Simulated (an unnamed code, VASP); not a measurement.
## MoSO (2H-MoOS monolayer) in two plane-wave programs

Aim: how closely do two programs agree when they are given the same cell, functional and k mesh? Of the first pair: The structure shown is the start of the unnamed-code relaxation below; VASP solves that cell, so the two are compared at the walk's first step.

Main program and level: unnamed code; plane waves, with VASP 6.6.1 beside it; PBE with D3(BJ).

## Step 1: Starting point

The cell holds 3 atoms: 1 S, 1 Mo and 1 O. Cell: a = 3.004 Å, b = 3.004 Å, c = 36.762 Å, α = 90.0°, β = 90.0°, γ = 120.0°. Vacuum lies along c.

## Step 2: unnamed code: relaxation, PBE with D3(BJ)

The unnamed code runs on its default PAW (the set named soft_2) files.

The two programs are compared at the cell with which this relaxation starts, whose forces are those of its first step.

The input, input.yaml:

```yaml
crystal:
  lattice:
    - [3.003852, 0.0, 0.0]
    - [-1.501926, 2.6014121412, 0.0]
    - [0.0, 0.0, 36.7618158932]
  atoms:
    - { symbol: S, position: [0.3333333333, 0.6666666667, 0.4610762441] }
    - { symbol: Mo, position: [0.0, 0.0, 0.5083815921] }
    - { symbol: O, position: [0.3333333333, 0.6666666667, 0.5389237559] }
  periodic: [true, true, false]
kpoints:
  mp_grid: { grid: [12, 12, 1] }
hamiltonian:
  xc: pbe
  dispersion: d3bj
scf:
  occupations: { method: fermi_dirac, width: 0.05 }
  convergence: { dr2_threshold: 1.0e-09 }
relax:
  f_tol: 0.004
  max_steps: 90
  cell: {}
output:
  write_potential: true
  write_density: true
  volumetric_format: npy
```

Launch:

```sh
dft run input.yaml --threads 4 --pin off --max-ram 6144MiB --backend cpu --events-out ev --progress --plain --runs-dir out
```

Numbers of over 12 decimals in the logs are rounded to 6 here.

What it wrote:

```text
Warning: relax.cell: scf.convergence.dr2_threshold = 1e-9 eV is looser than the 1.81349631353e-10 eV advised for a relaxation that steers and ends on the stress (1e-10 eV for each atom of the cell: 3, times the square of relax.cell.stress_2d_tol = 0.05 N/m over 12.9 Å (the atoms' height at the walk's start and 5 Å past either face), 3.887e-2 GPa, over a crystal's default 0.05). What an SCF threshold leaves in a stress goes as its square root, and in the free energy as the threshold itself, and one threshold admits the most on a small cell: [figures from the program's tests cut] Set scf.convergence.dr2_threshold to 1.81349631353e-10 eV or tighter. [rest of the remark cut]
Engine: dft, aarch64-unknown-linux-gnu
Pseudopotentials: kind: paw
Pseudopotential: S, paw, valence charge 6, recommended cutoff 420 eV (normal), S.paw
Pseudopotential: Mo, paw, valence charge 14, recommended cutoff 420 eV (normal), Mo.paw
Pseudopotential: O, paw, valence charge 6, recommended cutoff 420 eV (normal), O.paw
Functional definition: PBE
  parameter kappa = 0.804
  parameter beta = 0.066725
  exchange = pbe_x(kappa = kappa, mu = beta*pi^2/3)
  correlation = pbe_c(beta = beta)
Crystal: 3 atoms, lattice volume = 287.266 Å³
Basis set: ecut = 420 eV, 5439 PW (Γ), exchange–correlation on 48×48×500 points (8 copies of the dense FFT grid, shifted against one another)
Bands: 17, of which v1, the nominal top of the filled ones, is band 13 counted from 1 (12 counted from 0)
Symmetry: 6 space group operations
Space group: P3m1 (ITA 156), of the structure as read, at distance tolerance 6.6e-5 Å
k-points: 19 of 144 (time reversal used)
Non-local potential: S, projectors of the file, l = 0: 2, l = 1: 2, l = 2: 2
Non-local potential: Mo, projectors of the file, l = 0: 3, l = 1: 2, l = 2: 2, l = 3: 1
Non-local potential: O, projectors of the file, l = 0: 2, l = 1: 2, l = 2: 1
PAW form: soft (Blöchl's): semilocal exchange-correlation on the pseudo side does not see the compensation charge
PAW one-centre angular grid: S, 110 points (default); XC on 64 Gauss nodes
PAW one-centre angular grid: Mo, 590 points (default); XC on 64 Gauss nodes
PAW one-centre angular grid: O, 110 points (default); XC on 64 Gauss nodes
Initial density: superposition of atomic densities (neutral atoms: chi_scale 0, normalization atom), corrected by the library's trained network
Initial wavefunctions: pseudopotential atomic-orbital guess
Functional: x = pbe(κ = 0.804, μ = 0.219515), c = pbe(β = 0.066725)
SCF iter   1: F=—  HF=-6427.547176 eV  |F-HF|=—  |Δ(HF+E_count)|=         —  Δρ=3.84e-3  dr2=3.45e-2  ethr=1.77e-3  ⟨swp⟩=16.4  Hψ=3436  notcnv=0
preconditioner: auto → Resta (q_TF=auto, 1.828 Å⁻¹)  ε∞=2.1  [insulator: Δε(μ)=1.005 eV  Ē_g=9.052 eV  σ=0.050 eV  W_gap=1.00  n_scr=20 (ndim 8)  ℏωp=9.3 eV  f_vac=0.825  D(μ)=0.00/eV (n_scr^D=0)  ε∞_Penn≈2.1  vacuum switching on, ρ_ref=5.9e-3 e/Å³]
SCF iter   2: F=—  HF=-6427.546214 eV  |F-HF|=—  |Δ(HF+E_count)|=   9.63e-4  Δρ=2.19e-3  dr2=1.34e-2  ethr=1.33e-4  ⟨swp⟩=3.9  Hψ=941  notcnv=0
SCF iter   3: F=—  HF=-6427.550579 eV  |F-HF|=—  |Δ(HF+E_count)|=   4.36e-3  Δρ=1.88e-3  dr2=4.50e-2  ethr=5.15e-5  ⟨swp⟩=3.5  Hψ=783  notcnv=0  recentre
SCF iter   4: F=—  HF=-6427.547276 eV  |F-HF|=—  |Δ(HF+E_count)|=   3.30e-3  Δρ=7.77e-4  dr2=3.85e-3  ethr=5.15e-5  ⟨swp⟩=2.7  Hψ=536  notcnv=0
SCF iter   5: F=—  HF=-6427.547179 eV  |F-HF|=—  |Δ(HF+E_count)|=   9.71e-5  Δρ=3.56e-4  dr2=3.42e-4  ethr=1.48e-5  ⟨swp⟩=2.6  Hψ=553  notcnv=0
SCF iter   6: F=—  HF=-6427.547236 eV  |F-HF|=—  |Δ(HF+E_count)|=   5.75e-5  Δρ=9.18e-5  dr2=1.92e-5  ethr=1.31e-6  ⟨swp⟩=3.4  Hψ=729  notcnv=0
SCF iter   7: F=—  HF=-6427.547254 eV  |F-HF|=—  |Δ(HF+E_count)|=   1.84e-5  Δρ=4.16e-5  dr2=4.86e-6  ethr=7.40e-8  ⟨swp⟩=3.7  Hψ=793  notcnv=0
SCF iter   8: F=—  HF=-6427.547253 eV  |F-HF|=—  |Δ(HF+E_count)|=   1.59e-6  Δρ=1.26e-5  dr2=3.47e-7  ethr=1.87e-8  ⟨swp⟩=2.4  Hψ=514  notcnv=0
SCF iter   9: F=—  HF=-6427.547218 eV  |F-HF|=—  |Δ(HF+E_count)|=   3.48e-5  Δρ=3.08e-6  dr2=2.70e-8  ethr=1.34e-9  ⟨swp⟩=3.1  Hψ=724  notcnv=0
SCF iter  10: F=-6427.547218 eV  HF=-6427.547218 eV  |F-HF|=6.37e-11  |Δ(HF+E_count)|=   2.45e-9  Δρ=4.26e-7  dr2=4.88e-10  ethr=3.85e-12  ⟨swp⟩=11.7  Hψ=3294  notcnv=0
SCF 1 converged in 10 iterations: F = -6427.547218 eV  dr2 = 4.88e-10
[...]
SCF iter   9: F=-6427.671150 eV  HF=-6427.671150 eV  |F-HF|=4.16e-10  |Δ(HF+E_count)|=   4.31e-9  Δρ=5.61e-7  dr2=6.62e-10  ethr=3.85e-12  ⟨swp⟩=11.6  Hψ=3176  notcnv=0
SCF 4 converged in 9 iterations: F = -6427.671150 eV  dr2 = 6.62e-10
relax step   4: F+E_penalty+E_count = -6427.67114951 eV  Δ(F+E_penalty+E_count) = -7.498e-4 eV  max|allowed force component| = 5.073e-2 eV/Å  Δτ_max = 0.0074 Å  P = +0.084 N/m  Ω = 282.829 Å³  energy of the carried Pulay correction = +1.214e-3 eV  fix = [c, alpha, beta]  reactions: c +0.000 N/m  (9 SCF iters, accepted)
[...]
relax step   5: F+E_penalty+E_count = -6427.67113744 eV  Δ(F+E_penalty+E_count) = +1.207e-5 eV  max|allowed force component| = 5.000e-3 eV/Å  Δτ_max = 0.0009 Å  P = -0.032 N/m  Ω = 283.043 Å³  energy of the carried Pulay correction = +1.155e-3 eV  fix = [c, alpha, beta]  reactions: c -0.000 N/m  (7 SCF iters, accepted)
[...]
relax step   6: F+E_penalty+E_count = -6427.67116006 eV  Δ(F+E_penalty+E_count) = -2.262e-5 eV  max|allowed force component| = 1.888e-3 eV/Å  Δτ_max = 0.0001 Å  P = +0.007 N/m  Ω = 282.967 Å³  energy of the carried Pulay correction = +1.176e-3 eV  fix = [c, alpha, beta]  reactions: c +0.000 N/m  (6 SCF iters, accepted)
[...]
relax step   7: F+E_penalty+E_count = -6427.67012240 eV  Δ(F+E_penalty+E_count) = +1.038e-3 eV  max|allowed force component| = 1.903e-3 eV/Å  Δτ_max = 0.0000 Å  P = -0.020 N/m  Ω = 282.967 Å³  fix = [c, alpha, beta]  reactions: c -0.000 N/m  stress off target by 2.00e-2 N/m on what of the cell is left free  SCF on the basis re-selected at this cell (its energy is not comparable with the rows above)  (6 SCF iters)
basis re-selected at this cell: Δ(F+E_penalty+E_count) = +1.038e-3 eV, ΔP = -0.027 N/m vs the last step (what re-selecting the basis moved, of the pressure what is left beyond the Pulay correction that the steps carried, after the strain that the cell walked since its last selection, with what the two solves' SCF thresholds leave and, on support functions, any second-order correction that the steps lacked; it is no measure of the basis error at this ecutwfc). The dense FFT grid was sized anew with the basis: this SCF ran on 20×20×250 points, the steps before it on 24×24×250, so part of this shift can come from that change (see relax.cell in the input reference). [rest of the remark cut]
SCF converged after 6 iterations
Free energy (F): -6427.670122 eV
Harris-Foulkes:  -6427.670122 eV  (|F-HF|=1.66e-10)
Internal energy: -6427.670122 eV  (E = F + TS)
E sigma→0 (E₀):  -6427.670122 eV
Entropy (-TS):   -0.000000 eV (-0.000 meV/atom)
Fermi energy:    -5.245436 eV
--- Per-component energies (eV) ---
  E_band       = -610.638477
  E_kinetic    = 723.059304
  E_local      = -64698.954035  (includes V_loc(G=0)·N_el)
  E_nonlocal   = 217.841840
  E_hartree    = 31870.830157
  E_xc         = -354.793996
  E_vxc        = -411.171427  (∫ρ·V_xc dr)
  E_paw        = -3958.507703  (= ΣΔE_a)
  E_vpaw       = -183.076652  (= ΣTr[D̂ρ^β])
  E_aug_tail   = 0.002468  (compensation charges beyond the density's cutoff)
  E_ewald      = 29773.572362
  E_disp       = -0.720522  (pairwise vdW)
  E_smearing   = -0.000000  (= −TS)
  E_closure    = -0.000000  (closes the sum)
  Σ components = -6427.670122   (vs F -6427.670122, Δ=0.00e0)
--- Forces (eV/Å), atoms counted from 1 ---
  atom   1  S     -0.00000000    -0.00000000    -0.00190301
  atom   2  Mo     0.00000000    -0.00000000     0.00175823
  atom   3  O      0.00000000    -0.00000000     0.00014397
  max |Σ_I F_I| component: 8.13e-7 eV/Å
--- 2D stress c σ (N/m, compression-positive) ---
       -0.020005       0.000000      -0.000000
        0.000000      -0.020005       0.000000
       -0.000000       0.000000      -0.000000
  P = ½ c Tr σ = -0.0200 N/m
--- Band table (eV; the first three rows and the last of 19) ---
  k-point 0: bands = [... 9 lower, -9.0979, -7.9702, -7.9702, -5.8342, -3.7215, -3.7215, -3.1006, -3.1006]
  k-point 1: bands = [... 9 lower, -9.1267, -8.1225, -8.0755, -5.9558, -3.7772, -3.6786, -3.3393, -3.0402]
  k-point 2: bands = [... 9 lower, -9.4566, -8.3480, -8.2643, -6.3709, -3.9826, -3.7237, -3.4464, -2.7396]
  k-point 18: bands = [... 9 lower, -10.5662, -9.6189, -8.8626, -6.8311, -4.6378, -3.0119, -2.4394, -1.7221]
  the weakly bound empty levels are not read free of the cell's end (no_gap_told)
--- Relaxed structure (6 steps of the walk, 6 accepted, 1 SCFs on fresh bases) ---
  F+E_penalty+E_count = -6427.67012240 eV   max|allowed force component| = 1.903e-3 eV/Å   (the final SCF, on the basis selected at the relaxed cell)
  cell:  # Å, volume = 282.9674 Å³
    - [2.981291, 0.0, 0]
    - [-1.490646, 2.581874, 0]
    - [0, 0, 36.7618158932]
  atoms:
    - { symbol: S, position: [0.333333, 0.666667, 0.462766] }
    - { symbol: Mo, position: [-1.967970696603696e-18, -3.7007434155248937e-17, 0.507127] }
    - { symbol: O, position: [0.333333, 0.666667, 0.538488] }
```

Wall time 23 s (4 threads of Arm Neoverse V1, shared host); peak memory 0.56 GiB.

## Step 3: VASP: single point, PBE with D3(BJ), start cell, pair 1

The same cell, functional, mesh and smearing now go to VASP, with its own data sets.

Lines of VASP's logs that name or quote its potential files are left out.

The input, INCAR:

```
SYSTEM = MoSO
PREC = Accurate
ENCUT = 520
EDIFF = 1E-06
NELM = 120
ISMEAR = -1
SIGMA = 0.05
LREAL = .FALSE.
ALGO = Normal
GGA = PE
IVDW = 12
NBANDS = 19
LASPH = .TRUE.
LORBIT = 11
LWAVE = .FALSE.
LCHARG = .FALSE.
ISIF = 2
LDIPOL = .TRUE.
IDIPOL = 3
DIPOL = 0.5 0.5 0.503
LVHAR = .TRUE.
GGA_COMPAT = .FALSE.
EFERMI = MIDGAP
NELMDL = -8
```

The input, POSCAR:

```
MoSO
1.0
    3.0038520000      0.0000000000      0.0000000000
   -1.5019260000      2.6014120000      0.0000000000
    0.0000000000      0.0000000000     36.7618160000
S Mo O
1 1 1
Direct
    0.3333333974      0.6666667948      0.4610762428
    0.0000000000      0.0000000000      0.5083815772
    0.3333333974      0.6666667948      0.5389237572
```

The input, KPOINTS:

```
Automatic mesh
0
Gamma
12 12 1
0 0 0
```

Potentials, in the order of the species: S, Mo_sv and O (PBE family, release 64).

Launch:

```sh
mpirun -np 1 vasp_std
```

What it wrote:

```text
[banner, memory and clock lines left out]
running    1 mpi-ranks, on    1 nodes
 distrk:  each k-point on    1 cores,    1 groups
 distr:  one band on    1 cores,    1 groups

 POSCAR found type information on POSCAR S MoO
 POSCAR found :  3 types and       3 ions
 LDA part: xc-table for (Slater+PW92), standard interpolation
 POSCAR, INCAR and KPOINTS ok, starting setup
 FFT: planning ... GRIDC
 FFT: planning ... GRID_SOFT
 FFT: planning ... GRID
 WAVECAR not read
 entering main loop
       N       E                     dE             d eps       ncg     rms          rms(c)
DAV:   1     0.172701037693E+03    0.17270E+03   -0.12979E+04  1026   0.101E+03
DAV:   2    -0.898379805759E+01   -0.18168E+03   -0.17413E+03  1012   0.227E+02
DAV:   3    -0.270252159251E+02   -0.18041E+02   -0.17972E+02  1034   0.708E+01
DAV:   4    -0.272372527196E+02   -0.21204E+00   -0.21122E+00   967   0.845E+00
DAV:   5    -0.272398868949E+02   -0.26342E-02   -0.26316E-02   950   0.923E-01
DAV:   6    -0.272399631767E+02   -0.76282E-04   -0.76279E-04   954   0.136E-01
DAV:   7    -0.272399666076E+02   -0.34308E-05   -0.34304E-05   967   0.242E-02
DAV:   8    -0.272399667945E+02   -0.18694E-06   -0.18692E-06   955   0.484E-03    0.277E+01
DAV:   9    -0.246638424618E+02    0.25761E+01   -0.25747E+01   791   0.362E+01    0.906E+00
DAV:  10    -0.242865754811E+02    0.37727E+00   -0.12446E+01   806   0.225E+01    0.831E+00
DAV:  11    -0.238775861016E+02    0.40899E+00   -0.31469E+00   775   0.105E+01    0.186E+00
DAV:  12    -0.238448286016E+02    0.32758E-01   -0.28071E-01   862   0.327E+00    0.788E-01
DAV:  13    -0.238435840939E+02    0.12445E-02   -0.33700E-02   865   0.131E+00    0.554E-01
DAV:  14    -0.238409495097E+02    0.26346E-02   -0.17271E-02   953   0.775E-01    0.105E-01
[...]
DAV:  20    -0.238409808171E+02   -0.10012E-03   -0.23981E-05   831   0.178E-02    0.487E-03
DAV:  21    -0.238410169743E+02   -0.36157E-04   -0.20050E-06   846   0.664E-03    0.368E-03
DAV:  22    -0.238410486239E+02   -0.31650E-04   -0.91619E-07   777   0.504E-03    0.144E-03
DAV:  23    -0.238410677011E+02   -0.19077E-04   -0.51150E-07   761   0.262E-03    0.114E-03
DAV:  24    -0.238410810467E+02   -0.13346E-04   -0.29690E-07   641   0.186E-03    0.949E-04
DAV:  25    -0.238410866808E+02   -0.56341E-05   -0.11571E-07   612   0.119E-03    0.478E-04
DAV:  26    -0.238410897488E+02   -0.30680E-05   -0.80108E-08   635   0.746E-04    0.173E-04
DAV:  27    -0.238410906750E+02   -0.92621E-06   -0.76246E-09   511   0.323E-04
   1 F= -.24543420E+02 E0= -.24543420E+02  d E =-.180434E-05
```

(Part 1 of 2 ends here.)

[Lines on the potential files, build, host, timing and source positions are cut from VASP's logs without a mark.]

[Logs are printed without paths, hosts, clocks, repeated set-up lines and the standing remarks that a program may print on its own settings, such as how far it seeks lower states.]

[Hosts, paths, dates, database ids (printed as entryN), source tags and the programs' standing remarks are cut or masked in the printed files.]

[VASP runs that did not converge can be left out without a line of their own.]
